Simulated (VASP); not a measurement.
Runs of VASP 6.6.1 on MoH4. Symmetry: I-43m, No. 217, cubic system. Conventional cell: a = 5.074 Å, b = 5.074 Å, c = 5.074 Å, α = 90.00°, β = 90.00°, γ = 90.00°. H (site symmetry 3m) is surrounded by 1 Mo at 1.11 Å. Mo (site symmetry -43m) is surrounded by 4 H at 1.11 Å. The cell was built by a generator and needn't be a form met in nature.

```csv
task,level,potentials or basis,spin,U,cell,cutoff (eV),smearing,monkhorst-Pack mesh,other keys,gap on the mesh (eV),pressure (GPa),largest force (eV/Å)
electric field gradients,PBE+U,"VASP PAW PBE potentials, release 64 (H, Mo)","collinear, ferromagnetic start",Mo d U = 3.5 eV,"atoms moved at random, drawn with an rms of 0.15 Å",500,gaussian 0.01 eV,yes,AMIX = 0.2; BMIX = 0.0001; AMIX_MAG = 0.8; BMIX_MAG = 0.0001; …,-,96.1,41.67
single point,PBE,"VASP PAW PBE potentials, release 64 (H, Mo_sv)",off,-,as given,520,fermi-dirac 0.05 eV,-,-,none,96.6,27.28
single point,r2SCAN+rVV10+U,"VASP PAW PBE potentials, release 64 (H, Mo)",off,Mo d U = 1 eV,volume scaled by 1.25,500,gaussian 0.05 eV,-,-,none,(a),19.36
relaxation of cell and atoms,PBE,"VASP PAW PBE potentials, release 64 (H, Mo_sv)",off,-,relaxed,600,gaussian 0.05 eV,-,-,none,-0.1,-
```

Alike in all rows: k mesh 8 × 8 × 8.

Estimate the missing entries.

(a) 58.0.

Caveats: the U is typed as a test and isn't derived for this compound (some runs); the cell as given lies far from equilibrium (some runs); the pressure on the cell as given is tens of GPa (some runs); forces of over 1 eV/Å show positions far from the minimum, so gaps and moduli don't describe the material at rest (some runs); the PAW data sets were made with another functional, which shifts forces and pressure a little (some runs); U without spin polarisation on a metal has little footing (some runs).

A k mesh can miss the band edges, and the runs leave out spin-orbit coupling on Mo.

A gap of «none» marks a metal or a gap under the smearing width.

The runs don't all hold the same shells in valence.

Run times: 4 timed runs behind this (inputs of 5 atoms) took 21 s to 8 min of wall time each, on one MPI rank of Intel Xeon Platinum 8488C (Sapphire Rapids). For example: PBE single point, 21 s; PBE cell relaxation, 7.4 min. Launch command: `mpirun -np 1 vasp_std > vasp.out`. This isn't a like-for-like benchmark. The hosts were shared, so the times are rough.
